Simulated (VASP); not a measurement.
Level of theory: PBEsol GGA, VASP's PBE PAW potentials (set 64) (plane waves; VASP).

VASP ran on this input.

KPOINTS:
```
Automatic mesh
0
Gamma
11 11 11
0 0 0
```

POSCAR:
```
LiH
1
    0.0000000000     1.9901675412     1.9901675412
    1.9901675412     0.0000000000     1.9901675412
    1.9901675412     1.9901675412    -0.0000000000
Li H
1 1
Direct
  0.0000000000   0.0000000000   1.0000000000
  0.5000000000   0.5000000000   0.5000000000
```

INCAR:
```
SYSTEM  =  LiH
PREC  =  Accurate; ENCUT  =  520; LREAL  =  F
LASPH  =  T
EDIFF  =  1E-8; NELM  =  100; ALGO  =  Normal
ISMEAR  =  0; SIGMA  =  0.01
GGA  =  PS
IBRION  =  8; NSW  =  1
LWAVE  =  F; LCHARG  =  F
LEPSILON  =  T
```

POTCAR, in this order: Li_sv H (PBE.64 set). Program: vasp_std.

Output

### OUTCAR
```


 HEAD OF MICROSCOPIC STATIC DIELECTRIC TENSOR (INDEPENDENT PARTICLE, excluding Hartree and local field effects)
 ------------------------------------------------------
           4.827993     0.000000     0.000000
           0.000000     4.827993     0.000000
          -0.000000    -0.000000     4.827993
 ------------------------------------------------------

 MACROSCOPIC STATIC DIELECTRIC TENSOR (including local field effects in DFT)
 ------------------------------------------------------
           4.724940     0.000000     0.000000
          -0.000000     4.724940     0.000000
          -0.000000    -0.000000     4.724940
 ------------------------------------------------------

 PIEZOELECTRIC TENSOR (including local field effects)  for field in x, y, z        (e  Angst)
          XX          YY          ZZ          XY          YZ          ZX
  --------------------------------------------------------------------------------
  x     0.00000     0.00000     0.00000     0.00000     0.00000     0.00000
  y     0.00000     0.00000     0.00000     0.00000     0.00000     0.00000
  z     0.00000     0.00000     0.00000     0.00000     0.00000     0.00000

 PIEZOELECTRIC TENSOR (including local field effects)  for field in x, y, z        (C/m^2)
          XX          YY          ZZ          XY          YZ          ZX
  --------------------------------------------------------------------------------
  x     0.00000     0.00000     0.00000     0.00000     0.00000     0.00000
  y     0.00000     0.00000     0.00000     0.00000     0.00000     0.00000
  z     0.00000     0.00000     0.00000     0.00000     0.00000     0.00000

 BORN EFFECTIVE CHARGES (including local field effects) (in |e|, cummulative output)
 ---------------------------------------------------------------------------------
 ion    1
    1     1.01728     0.00000     0.00000
    2     0.00000     1.01728     0.00000
    3    -0.00000    -0.00000     1.01728
 ion    2
    1    -1.01728    -0.00000    -0.00000
    2    -0.00000    -1.01728    -0.00000
    3     0.00000     0.00000    -1.01728
```
(Selected blocks of OUTCAR.)

OUTCAR:
```
 val. band max:        0.2103978133   @ k =  -0.4545   0.4545   0.0000

 cond. band min:       3.1407447237   @ k =  -0.4545   0.4545   0.0000


 Fermi energy:         0.3949371021

 k-point     1 :       0.0000    0.0000    0.0000
  band No.  band energies     occupation
      1     -43.4277      2.00000
      2      -5.3666      2.00000
      3      16.6362      0.00000
      4      18.1980      0.00000
      5      18.1980      0.00000
      6      18.1980      0.00000

 k-point     2 :       0.0909    0.0000    0.0000
  band No.  band energies     occupation
      1     -43.4236      2.00000
      2      -5.2187      2.00000
      3      15.2746      0.00000
      4      17.3771      0.00000
      5      17.8505      0.00000
      6      17.8505      0.00000

 k-point     3 :       0.1818    0.0000    0.0000
  band No.  band energies     occupation
      1     -43.4121      2.00000
      2      -4.7834      2.00000
      3      12.2421      0.00000
      4      16.2284      0.00000
      5      17.2470      0.00000
      6      17.2470      0.00000

 k-point     4 :       0.2727    0.0000    0.0000
  band No.  band energies     occupation
      1     -43.3970      2.00000
      2      -4.0972      2.00000
      3       9.2036      0.00000
      4      15.2051      0.00000
      5      16.8196      0.00000
      6      16.8196      0.00000

 k-point     5 :       0.3636    0.0000    0.0000
  band No.  band energies     occupation
      1     -43.3832      2.00000
      2      -3.2718      2.00000
      3       6.7229      0.00000
      4      14.4518      0.00000
      5      16.6749      0.00000
      6      16.6749      0.00000

 k-point     6 :       0.4545    0.0000    0.0000
  band No.  band energies     occupation
      1     -43.3749      2.00000
      2      -2.6131      2.00000
      3       5.2194      0.00000
      4      14.0567      0.00000
      5      16.7249      0.00000
      6      16.7249      0.00000
...
```

The dielectric response may not be converged in the k-mesh; for small gaps it tends to come out too large. The 11 11 11 mesh misses the X point, where LiH has its direct gap, so the band edges printed are those of the nearest mesh point and their gap is somewhat too wide.

The structure comes from a measured LiH entry (Fm-3m) of the Crystallography Open Database, whose conditions weren't checked. It was relaxed first, which changed the volume by -7 %.
